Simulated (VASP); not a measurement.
# WS2 (Tungstenite): the relaxed cell at several levels, part 2 of 4

Which functional gives the lattice of WS2 (Tungstenite) as experiment finds it, and is a dearer one worth its cost? The start is a cell from a database of measured crystal structures.

VASP 6.6.1, plane waves and PAW; the level of theory is named at each step.

So far. Step 2 (Relaxation with LDA): It ends with a largest force of 0.004 eV/Å and a pressure of -0.06 GPa. The volume lies -2.7 % from that of the database's start, which holds the thermal and zero-point expansion of its experiment. The conventional cell has a = 3.131 and c = 12.167 Å.

**3. Relaxation with PBEsol**

This step: PBEsol; plane waves and PAW (W, S) (VASP 6.6.1).

PBEsol restores the gradient expansion of exchange and is tuned for the cells of solids.

The input, INCAR:

```
SYSTEM = WS2
PREC = Accurate
ENCUT = 520
EDIFF = 1E-06
NELM = 100
ISMEAR = -1
SIGMA = 0.05
LREAL = .FALSE.
ALGO = Normal
GGA = PS
NBANDS = 24
LASPH = .TRUE.
LORBIT = 11
LWAVE = .FALSE.
LCHARG = .FALSE.
KPAR = 4
IBRION = 2
NSW = 60
ISIF = 3
EDIFFG = -0.01
```

The input, POSCAR:

```
WS2
1.0
    3.1532000000      0.0000000000      0.0000000000
   -1.5766000000      2.7307513032      0.0000000000
    0.0000000000      0.0000000000     12.3230000000
W S
2 4
Direct
    0.3333333333      0.6666666667      0.2500000000
    0.6666666667      0.3333333333      0.7500000000
    0.3333333333      0.6666666667      0.6225000000
    0.6666666667      0.3333333333      0.1225000000
    0.3333333333      0.6666666667      0.8775000000
    0.6666666667      0.3333333333      0.3775000000
```

The input, KPOINTS:

```
Automatic mesh
0
Gamma
10 10 3
0 0 0
```

Potentials, in the order of the species: W and S (PBE family, release 64).

The run is started by

```bash
mpirun -np 4 vasp_std
```

The log of the run:

```text
[banner, memory and clock lines left out]
running    4 mpi-ranks, on    1 nodes
 distrk:  each k-point on    1 cores,    4 groups
 distr:  one band on    1 cores,    1 groups

 POSCAR found type information on POSCAR W S
 POSCAR found :  2 types and       6 ions
 [... a notice as in an earlier step ...]

 LDA part: xc-table for (Slater+PW92), standard interpolation
 POSCAR, INCAR and KPOINTS ok, starting setup
 FFT: planning ... GRIDC
 FFT: planning ... GRID_SOFT
 FFT: planning ... GRID
 WAVECAR not read
 entering main loop
       N       E                     dE             d eps       ncg     rms          rms(c)
DAV:   1     0.183792913635E+03    0.18379E+03   -0.16239E+04  1344   0.133E+03
DAV:   2    -0.386532895246E+02   -0.22245E+03   -0.21508E+03  1856   0.286E+02
DAV:   3    -0.530550722321E+02   -0.14402E+02   -0.14314E+02  1816   0.700E+01
DAV:   4    -0.533342858833E+02   -0.27921E+00   -0.27864E+00  1824   0.110E+01
DAV:   5    -0.533405945440E+02   -0.63087E-02   -0.63060E-02  1848   0.148E+00    0.408E+01
DAV:   6    -0.510911280433E+02    0.22495E+01   -0.97934E+00  2000   0.156E+01    0.183E+01
DAV:   7    -0.507997292950E+02    0.29140E+00   -0.33836E+00  1800   0.104E+01    0.893E+00
DAV:   8    -0.506649835840E+02    0.13475E+00   -0.47130E-01  1880   0.442E+00    0.136E+00
DAV:   9    -0.506598169073E+02    0.51667E-02   -0.67343E-02  1840   0.142E+00    0.577E-01
DAV:  10    -0.506581272122E+02    0.16897E-02   -0.14540E-02  1920   0.693E-01    0.347E-01
DAV:  11    -0.506580497237E+02    0.77488E-04   -0.17881E-03  1888   0.249E-01    0.125E-01
DAV:  12    -0.506580238734E+02    0.25850E-04   -0.37675E-04  1872   0.125E-01    0.576E-02
DAV:  13    -0.506580260225E+02   -0.21492E-05   -0.28718E-05  1864   0.296E-02    0.118E-02
DAV:  14    -0.506580255706E+02    0.45187E-06   -0.28901E-06  1520   0.931E-03
   1 F= -.50658026E+02 E0= -.50658025E+02  d E =-.506580E+02
 curvature:   0.00 expect dE= 0.000E+00 dE for cont linesearch  0.000E+00
 trial: gam= 0.00000 g(F)=  0.622E-02 g(S)=  0.187E-01 ort = 0.000E+00 (trialstep = 0.100E+01)
 search vector abs. value=  0.249E-01
 bond charge predicted
       N       E                     dE             d eps       ncg     rms          rms(c)
DAV:   1    -0.506731670709E+02   -0.15141E-01   -0.13993E+00  1392   0.670E+00    0.242E+00
DAV:   2    -0.506515891680E+02    0.21578E-01   -0.81421E-02  1576   0.185E+00    0.183E+00
DAV:   3    -0.506443974786E+02    0.71917E-02   -0.13049E-02  1600   0.567E-01    0.743E-01
DAV:   4    -0.506431488172E+02    0.12487E-02   -0.34058E-03  1608   0.295E-01    0.192E-01
DAV:   5    -0.506431831322E+02   -0.34315E-04   -0.19086E-04  1752   0.742E-02    0.121E-01
DAV:   6    -0.506431774590E+02    0.56732E-05   -0.95784E-05  1744   0.539E-02    0.235E-02
DAV:   7    -0.506431763891E+02    0.10700E-05   -0.58503E-06  1816   0.151E-02    0.133E-02
DAV:   8    -0.506431759798E+02    0.40928E-06   -0.14816E-06  1056   0.687E-03
   2 F= -.50643176E+02 E0= -.50643176E+02  d E =0.148496E-01
[...]
3 F= -.50662054E+02 E0= -.50662054E+02  d E =-.402878E-02
[...]
4 F= -.50663293E+02 E0= -.50663293E+02  d E =-.123870E-02
[...]
5 F= -.50663504E+02 E0= -.50663503E+02  d E =-.144922E-02
[...]
6 F= -.50664577E+02 E0= -.50664577E+02  d E =-.107362E-02
[...]
7 F= -.50667080E+02 E0= -.50667080E+02  d E =-.357667E-02
[...]
8 F= -.50669316E+02 E0= -.50669316E+02  d E =-.581264E-02
 curvature:  -6.26 expect dE=-0.203E-03 dE for cont linesearch -0.479E-04
 ZBRENT: extrapolating
 opt :   8.0728  next Energy=   -50.669382 (dE=-0.588E-02)
 bond charge predicted
       N       E                     dE             d eps       ncg     rms          rms(c)
DAV:   1    -0.506701671431E+02   -0.85035E-03   -0.15073E-01  1360   0.179E+00    0.418E-01
DAV:   2    -0.506696718970E+02    0.49525E-03   -0.81356E-03  1400   0.624E-01    0.205E-01
DAV:   3    -0.506695094246E+02    0.16247E-03   -0.27607E-04  1704   0.100E-01    0.130E-01
DAV:   4    -0.506693857320E+02    0.12369E-03   -0.49000E-04  1400   0.949E-02    0.375E-02
DAV:   5    -0.506693837529E+02    0.19791E-05   -0.23804E-05  1752   0.304E-02    0.294E-02
DAV:   6    -0.506693832083E+02    0.54460E-06   -0.94173E-07   960   0.626E-03
   9 F= -.50669383E+02 E0= -.50669383E+02  d E =-.587964E-02
 curvature:  -8.56 expect dE=-0.280E-04 dE for cont linesearch -0.139E-04
 trial: gam=-0.03172 g(F)=  0.631E-06 g(S)=  0.264E-05 ort = 0.706E-04 (trialstep = 0.219E+01)
 search vector abs. value=  0.188E-05
 reached required accuracy - stopping structural energy minimisation
```

Wall time 4 min (4 MPI ranks of AMD EPYC 7R43, shared host); peak memory 0.93 GiB; 16 min of CPU time.

From OUTCAR (step 3):

```text
 Found     28 irreducible k-points:

   NELECT =      36.0000    total number of electrons

 E-fermi :   6.4935

 k-point     1 :       0.0000    0.0000    0.0000
  band No.  band energies     occupation
    ...
     14       3.9096      2.00000
     15       3.9096      2.00000
     16       4.3535      2.00000
     17       4.8168      2.00000
     18       5.9568      1.99996
     19       8.4448      0.00000
     20       8.4448      0.00000
     21       8.4535      0.00000
     22       8.4535      0.00000
     23       8.5481      0.00000
    ...

 k-point     2 :       0.1000   -0.0000    0.0000
  band No.  band energies     occupation
    ...
     14       3.6458      2.00000
     15       3.9052      2.00000
     16       4.6405      2.00000
     17       4.8330      2.00000
     18       5.6853      2.00000
     19       8.1550      0.00000
     20       8.2939      0.00000
     21       8.3813      0.00000
     22       8.3815      0.00000
     23       8.3982      0.00000
    ...

  Total        0.0101907      0.0101907      0.0110023      0.0000000      0.0000000      0.0000000
  in kB        0.1508922      0.1508922      0.1629095      0.0000000      0.0000000      0.0000000
  external PRESSURE =       0.1548979 kB  Pullay stress =       0.0000000 kB

  energy-cutoff  :      520.00
  volume of cell :      108.20
      direct lattice vectors                 reciprocal lattice vectors
     3.142051120 -0.000000000 -0.000000000     0.318263441  0.183749483  0.000000000
    -1.571025560  2.721096090 -0.000000000     0.000000000  0.367498966  0.000000000
     0.000000000 -0.000000000 12.655778897     0.000000000  0.000000000  0.079015287

 POSITION                                       TOTAL-FORCE (eV/Angst)
 -----------------------------------------------------------------------------------
     -0.00000      1.81406      3.16394         0.000000     -0.000000     -0.000000
      1.57103      0.90703      9.49183         0.000000     -0.000000     -0.000000
     -0.00000      1.81406      7.92369        -0.000000     -0.000000      0.001809
      1.57103      0.90703      1.59580         0.000000     -0.000000      0.001809
     -0.00000      1.81406     11.05997        -0.000000      0.000000     -0.001809
      1.57103      0.90703      4.73208        -0.000000      0.000000     -0.001809
 -----------------------------------------------------------------------------------
    total drift:                               -0.000000      0.000000     -0.000000

  FREE ENERGIE OF THE ION-ELECTRON SYSTEM (eV)
  ---------------------------------------------------
  free  energy   TOTEN  =       -50.6693832083 eV

  energy  without entropy=      -50.6693829843  energy(sigma->0) =      -50.66938310

 total charge
# of ion       s       p       d       tot
------------------------------------------
    1        0.570   0.731   4.322   5.623
    2        0.570   0.731   4.322   5.623
    3        1.354   2.346   0.000   3.700
    4        1.354   2.346   0.000   3.700
    5        1.354   2.346   0.000   3.700
    6        1.354   2.346   0.000   3.700
--------------------------------------------------
tot          6.554  10.847   8.644  26.045

[... 9 parts as in an earlier step ...]

[... 5 further parts left out ...]
```

The bonds form layers, held to each other by dispersion, which PBEsol lacks, so the spacing between them is unreliable. The PAW data sets were made with PBE, which is usual practice but a small mismatch for other functionals.

Relaxation path:

| step | energy less that of the first step (eV) | largest force (eV/Å) | pressure (GPa) | volume (Å³) |
| --- | --- | --- | --- | --- |
| 1 | 0.0000 | 0.1795 | -1.29 | 106.11 |
| 2 | 0.0149 | 0.3539 | 3.41 | 103.93 |
| 3 | -0.0040 | 0.0156 | 0.13 | 105.41 |
| 4 | -0.0053 | 0.0520 | 0.16 | 105.45 |
| 5 | -0.0055 | 0.0774 | 0.18 | 105.48 |
| 6 | -0.0066 | 0.0705 | 0.16 | 105.72 |
| 7 | -0.0091 | 0.0516 | 0.09 | 106.45 |
| 8 | -0.0113 | 0.0104 | 0.01 | 107.92 |
| 9 | -0.0114 | 0.0018 | 0.02 | 108.20 |

| conventional cell, symmetrised | before | after | change |
| --- | --- | --- | --- |
| a (Å) | 3.153 | 3.142 | -0.4 % |
| b (Å) | 3.153 | 3.142 | -0.4 % |
| c (Å) | 12.323 | 12.656 | +2.7 % |
| volume (Å³/atom) | 17.68 | 18.03 | +2.0 % |

The atoms that moved most (Å, as changes of fractional coordinates times the final cell):

| atom | dx | dy | dz | length |
| --- | --- | --- | --- | --- |
| S4 | 0.000 | 0.000 | 0.045 | 0.045 |
| S3 | 0.000 | 0.000 | 0.045 | 0.045 |
| S6 | 0.000 | 0.000 | -0.045 | 0.045 |
| S5 | 0.000 | 0.000 | -0.045 | 0.045 |

Final coordinates:

```xyz
6
Lattice="3.1421 0.0000 0.0000 -1.5710 2.7211 0.0000 0.0000 0.0000 12.6558" Properties=species:S:1:pos:R:3 pbc="T T T"
W     0.0000    1.8141    3.1639
W     1.5710    0.9070    9.4918
S     0.0000    1.8141    7.9237
S     1.5710    0.9070    1.5958
S     0.0000    1.8141   11.0600
S     1.5710    0.9070    4.7321
```

This step gave:

- free energy (TOTEN): -50.6694 eV
- Fermi energy: 6.494 eV
- pressure: 0.01549 GPa
- SCF cycles over all ionic steps: 74
- gap on the k-mesh: 1.184 eV
- least direct gap on the k-mesh: 2.206 eV

It ends at 18.03 Å³/atom, +2.0 % from the start, with 0.02 GPa left. The conventional cell has a = 3.142 and c = 12.656 Å.

**4. Relaxation with PBE**

This step: PBE; plane waves and PAW (W, S) (VASP 6.6.1).

PBE, the usual starting point, adds the gradient of the density.

INCAR, as its differences from that of step 3:

```diff
@@ -9,3 +9,3 @@
 ALGO = Normal
-GGA = PS
+GGA = PE
 NBANDS = 24
```

POSCAR is that of step 3.

KPOINTS is that of step 3.

The run is started by

```bash
mpirun -np 4 vasp_std
```

The log of the run:

```text
[banner, memory and clock lines left out]
running    4 mpi-ranks, on    1 nodes
[...]
LDA part: xc-table for (Slater+PW92), standard interpolation
 POSCAR, INCAR and KPOINTS ok, starting setup
[...]
entering main loop
       N       E                     dE             d eps       ncg     rms          rms(c)
DAV:   1     0.188457574438E+03    0.18846E+03   -0.16267E+04  1344   0.133E+03
DAV:   2    -0.353252627085E+02   -0.22378E+03   -0.21644E+03  1848   0.287E+02
DAV:   3    -0.498575727392E+02   -0.14532E+02   -0.14446E+02  1816   0.703E+01
DAV:   4    -0.501407050514E+02   -0.28313E+00   -0.28257E+00  1824   0.110E+01
[...]
DAV:  12    -0.473302866576E+02   -0.23987E-04   -0.38389E-04  1872   0.123E-01    0.551E-02
DAV:  13    -0.473302943791E+02   -0.77215E-05   -0.26076E-05  1808   0.302E-02    0.175E-02
DAV:  14    -0.473302939137E+02    0.46545E-06   -0.19771E-06  1416   0.802E-03
   1 F= -.47330294E+02 E0= -.47330294E+02  d E =-.473303E+02
[... from here on, the cycles between the ionic steps are left out ...]
   2 F= -.47273473E+02 E0= -.47273473E+02  d E =0.568205E-01
   3 F= -.47354910E+02 E0= -.47354909E+02  d E =-.246158E-01
   4 F= -.47368630E+02 E0= -.47368629E+02  d E =-.137201E-01
   5 F= -.47373112E+02 E0= -.47373111E+02  d E =-.182020E-01
   6 F= -.47382932E+02 E0= -.47382932E+02  d E =-.982023E-02
   7 F= -.47406307E+02 E0= -.47406307E+02  d E =-.331951E-01
   8 F= -.47433389E+02 E0= -.47433389E+02  d E =-.602774E-01
   9 F= -.47441019E+02 E0= -.47441019E+02  d E =-.679073E-01
  10 F= -.47450093E+02 E0= -.47450093E+02  d E =-.907404E-02
  11 F= -.47450580E+02 E0= -.47450580E+02  d E =-.956079E-02
[...]
reached required accuracy - stopping structural energy minimisation
```

It took 5.6 min on 4 MPI ranks; peak memory 0.93 GiB; 22 min of CPU time.

OUTCAR, selected parts (step 4):

```text
  Total       -0.0368996     -0.0368996      0.0318594     -0.0000000      0.0000000      0.0000000
  in kB       -0.4690062     -0.4690062      0.4049443     -0.0000000      0.0000000      0.0000000
  external PRESSURE =      -0.1776894 kB  Pullay stress =       0.0000000 kB

 POSITION                                       TOTAL-FORCE (eV/Angst)
 -----------------------------------------------------------------------------------
     -0.00000      1.83763      3.59192         0.000000      0.000000      0.000000
      1.59143      0.91881     10.77575        -0.000000      0.000000      0.000000
     -0.00000      1.83763      9.20647        -0.000000     -0.000000     -0.003250
      1.59143      0.91881      2.02263         0.000000     -0.000000     -0.003250
     -0.00000      1.83763     12.34504        -0.000000      0.000000      0.003250
      1.59143      0.91881      5.16120         0.000000      0.000000      0.003250
 -----------------------------------------------------------------------------------
    total drift:                               -0.000000      0.000000     -0.000000

  FREE ENERGIE OF THE ION-ELECTRON SYSTEM (eV)
  ---------------------------------------------------
  free  energy   TOTEN  =       -47.4505797096 eV

  energy  without entropy=      -47.4505797063  energy(sigma->0) =      -47.45057971

[... 2 parts as in an earlier step ...]

[... 2 further parts left out ...]
[key lines of the parts left out:]
E-fermi :   4.9693
```

The bonds form layers, held to each other by dispersion, which PBE lacks, so the spacing between them is unreliable. After so large a change of volume the plane waves of the start cell no longer fit, so the final stress carries a basis-set error.

The steps of the relaxation:

| step | energy less that of the first step (eV) | largest force (eV/Å) | pressure (GPa) | volume (Å³) |
| --- | --- | --- | --- | --- |
| 1 | 0.0000 | 0.0575 | 3.69 | 106.11 |
| 2 | 0.0568 | 0.9709 | -5.71 | 112.48 |
| 3 | -0.0246 | 0.3273 | 0.09 | 108.31 |
| 4 | -0.0383 | 0.1876 | 0.04 | 109.27 |
| 5 | -0.0428 | 0.0318 | 0.01 | 110.33 |
| 6 | -0.0526 | 0.0264 | -0.03 | 110.95 |
| 7 | -0.0760 | 0.0057 | -0.04 | 112.81 |
| 8 | -0.1031 | 0.0542 | 0.24 | 116.51 |
| 9 | -0.1107 | 0.2944 | 1.73 | 123.83 |
| 10 | -0.1198 | 0.0652 | -0.41 | 126.58 |
| 11 | -0.1203 | 0.0032 | -0.02 | 126.05 |

| cell as run | before | after | change |
| --- | --- | --- | --- |
| a (Å) | 3.153 | 3.183 | +0.9 % |
| b (Å) | 3.153 | 3.183 | +0.9 % |
| c (Å) | 12.323 | 14.368 | +16.6 % |
| volume (Å³/atom) | 17.68 | 21.01 | +18.8 % |

The atoms that moved most (Å, as changes of fractional coordinates times the final cell):

| atom | dx | dy | dz | length |
| --- | --- | --- | --- | --- |
| S4 | 0.000 | 0.000 | 0.263 | 0.263 |
| S3 | 0.000 | 0.000 | 0.263 | 0.263 |
| S6 | 0.000 | 0.000 | -0.263 | 0.263 |
| S5 | 0.000 | 0.000 | -0.263 | 0.263 |

The relaxed structure:

```xyz
6
Lattice="3.1829 0.0000 0.0000 -1.5914 2.7564 0.0000 0.0000 0.0000 14.3677" Properties=species:S:1:pos:R:3 pbc="T T T"
W     0.0000    1.8376    3.5919
W     1.5914    0.9188   10.7758
S     0.0000    1.8376    9.2065
S     1.5914    0.9188    2.0226
S     0.0000    1.8376   12.3450
S     1.5914    0.9188    5.1612
```

It ends at 21.01 Å³/atom, +18.8 % from the start, with -0.02 GPa left. The conventional cell has a = 3.183 and c = 14.368 Å. That is far more than a functional's usual error.

(Continued in part 3 of 4.)

[Lines on the potential files, build, host, timing and source positions are cut from VASP's logs without a mark.]

[Logs are printed without paths, hosts, clocks, repeated set-up lines and the standing remarks that a program may print on its own settings, such as how far it seeks lower states.]

[Hosts, paths, dates, database ids (printed as entryN), source tags and the programs' standing remarks are cut or masked in the printed files.]

[A measured line is paired with the nearest computed mode of its activity, which favours agreement.]

[In band tables of VASP the shares of atoms and orbitals are scaled to a sum of 1 inside the atoms' spheres.]
